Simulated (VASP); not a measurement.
Level of theory: LDA (Ceperley-Alder, Perdew-Zunger), VASP's LDA PAW potentials (set 64) (plane waves; VASP).

Input for VASP

**INCAR**
```
ISMEAR=-1   ! Fermi-Dirac
LORBIT=11   ! lm-projected
LREAL=.FALSE.
ISIF=2
SIGMA=0.1
ISPIN=2   ! spin-polarised
LMAXMIX=4   ! l cut-off of mixed one-centre charges
ENCUT=300   ! plane-wave cut-off (eV)
ALGO=Normal   ! blocked Davidson
LCHARG=.FALSE.
NELM=100
SYSTEM=FeCo
PREC=Accurate
EDIFF=1E-6
LASPH=.TRUE.   ! aspherical one-centre terms
LWAVE=.FALSE.
```

KPOINTS:
```
kpoints
0
G
3 3 3
```

File POSCAR:
```
FeCo
1
    2.8086520000     0.0000000000     0.0000000000
    0.0000000000     2.8086520000     0.0000000000
    0.0000000000     0.0000000000     2.8086520000
Fe Co
1 1
Direct
  0.0000000000   0.0000000000   0.0000000000
  0.5000000000   0.5000000000   0.5000000000
```

POTCAR, in this order: Fe Co (LDA.64 set). Program: vasp_std. The INCAR's line for the spin-polarised start is left out here.

Output

OSZICAR:
```
       N       E                     dE             d eps       ncg     rms          rms(c)
DAV:   1     0.505441580996E+02    0.50544E+02   -0.56880E+03   272   0.938E+02
DAV:   2    -0.177344009652E+02   -0.68279E+02   -0.62980E+02   256   0.192E+02
DAV:   3    -0.189729705355E+02   -0.12386E+01   -0.12323E+01   320   0.348E+01
DAV:   4    -0.189900737572E+02   -0.17103E-01   -0.17101E-01   344   0.309E+00
DAV:   5    -0.189902624058E+02   -0.18865E-03   -0.18865E-03   320   0.304E-01    0.168E+01
DAV:   6    -0.176750919607E+02    0.13152E+01   -0.85576E+00   256   0.590E+01    0.755E+00
DAV:   7    -0.175831037710E+02    0.91988E-01   -0.69642E-01   280   0.162E+01    0.509E+00
DAV:   8    -0.176355285505E+02   -0.52425E-01   -0.71548E-01   328   0.184E+01    0.541E+00
DAV:   9    -0.175423526500E+02    0.93176E-01   -0.42831E-01   312   0.135E+01    0.191E+00
DAV:  10    -0.175273634907E+02    0.14989E-01   -0.14389E-02   400   0.261E+00    0.351E-01
DAV:  11    -0.175272209566E+02    0.14253E-03   -0.60611E-04   352   0.458E-01    0.121E-01
DAV:  12    -0.175271994497E+02    0.21507E-04   -0.73988E-05   392   0.175E-01    0.404E-02
DAV:  13    -0.175271995029E+02   -0.53153E-07   -0.29903E-05   360   0.952E-02    0.195E-02
DAV:  14    -0.175271979729E+02    0.15300E-05   -0.27544E-06   176   0.273E-02    0.699E-03
DAV:  15    -0.175271978249E+02    0.14802E-06   -0.49016E-07   128   0.763E-03
   1 F= -.17527198E+02 E0= -.17503051E+02  d E =-.482946E-01  mag=     4.3477
```

OUTCAR:
```
------------------------ aborting loop because EDIFF is reached ----------------------------------------
  FORCE on cell =-STRESS in cart. coord.  units (eV):
  Direction    XX          YY          ZZ          XY          YZ          ZX
  --------------------------------------------------------------------------------------
  Total       -1.7238112     -1.7238112     -1.7238112     -0.0000000      0.0000000      0.0000000
  in kB     -124.6540783   -124.6540783   -124.6540783     -0.0000000      0.0000000      0.0000000
  external PRESSURE =    -124.6540783 kB  Pullay stress =       0.0000000 kB
  volume of cell :       22.16
      direct lattice vectors                 reciprocal lattice vectors
     2.808652000  0.000000000  0.000000000     0.356042685  0.000000000  0.000000000
     0.000000000  2.808652000  0.000000000     0.000000000  0.356042685  0.000000000
     0.000000000  0.000000000  2.808652000     0.000000000  0.000000000  0.356042685
  FREE ENERGIE OF THE ION-ELECTRON SYSTEM (eV)
  ---------------------------------------------------
  free  energy   TOTEN  =       -17.5271978249 eV

  energy  without entropy=      -17.4789032566  energy(sigma->0) =      -17.50305054

 total charge

# of ion       s       p       d       tot
------------------------------------------
    1        0.490   0.537   6.211   7.238
    2        0.501   0.514   7.296   8.311
--------------------------------------------------
tot          0.991   1.051  13.507  15.549

 magnetization (x)

# of ion       s       p       d       tot
------------------------------------------
    1       -0.004  -0.036   2.695   2.655
    2       -0.015  -0.035   1.713   1.663
--------------------------------------------------
tot         -0.019  -0.072   4.408   4.317
```
(Selected blocks of OUTCAR.)

At this cut-off the stress carries a Pulay error, which pulls relaxed volumes low.  The run has a spin-polarised start.

The structure comes from a computed database's FeCo entry; how it stands against other phases isn't given here. The cell was not relaxed at this level. The k-mesh is coarse (spacing up to 0.75 per Å, 2π included), so the numbers may not be converged in it. The run is one of a series of settings (KPOINTS 3×3×3 Γ-centred mesh against the base run), some of them coarse on purpose.
